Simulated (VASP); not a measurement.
OSZICAR of a VASP run on hexagonal BN, with the cell slightly strained and one N atom moved off its ideal site:

**OSZICAR**
```
       N       E                     dE             d eps       ncg     rms          rms(c)
DAV:   1     0.635022382895E+02    0.63502E+02   -0.84453E+03  1968   0.124E+03
DAV:   2    -0.343328378380E+02   -0.97835E+02   -0.89088E+02  2924   0.267E+02
DAV:   3    -0.386011220596E+02   -0.42683E+01   -0.42406E+01  2544   0.582E+01
DAV:   4    -0.386426463535E+02   -0.41524E-01   -0.41502E-01  2396   0.638E+00
DAV:   5    -0.386432437449E+02   -0.59739E-03   -0.59732E-03  2544   0.760E-01    0.114E+01
DAV:   6    -0.354018871003E+02    0.32414E+01   -0.80627E+00  2252   0.235E+01    0.513E+00
DAV:   7    -0.351099906856E+02    0.29190E+00   -0.49752E-01  2468   0.628E+00    0.315E+00
DAV:   8    -0.350324373750E+02    0.77553E-01   -0.28555E-01  2380   0.417E+00    0.385E-01
DAV:   9    -0.350297912752E+02    0.26461E-02   -0.11500E-02  2364   0.993E-01    0.189E-01
DAV:  10    -0.350306786592E+02   -0.88738E-03   -0.11934E-03  2456   0.313E-01    0.375E-02
DAV:  11    -0.350307578735E+02   -0.79214E-04   -0.93946E-05  2504   0.898E-02    0.229E-02
DAV:  12    -0.350307830318E+02   -0.25158E-04   -0.34792E-05  2348   0.511E-02    0.301E-03
DAV:  13    -0.350307836118E+02   -0.57999E-06   -0.87533E-07  1932   0.101E-02
   1 F= -.35030784E+02 E0= -.35030784E+02  d E =-.385587E-16
```

Question: Which electronic solver shows in the log?

Answer: It is blocked Davidson (ALGO = Normal, or the opening steps of other solvers). The INCAR had ALGO = Normal.

Question: Can the final energy be trusted as converged?

Answer: The run converged. It stopped with EDIFF = 1E-6, NELM = 100 (PBE GGA, plane waves, VASP's PBE PAW potentials (set 64)).

The compound is hexagonal BN in a distorted geometry: the cell is slightly strained and one N atom is displaced. Neither cell nor atoms were relaxed, so the energy is not that of ideal hexagonal BN.
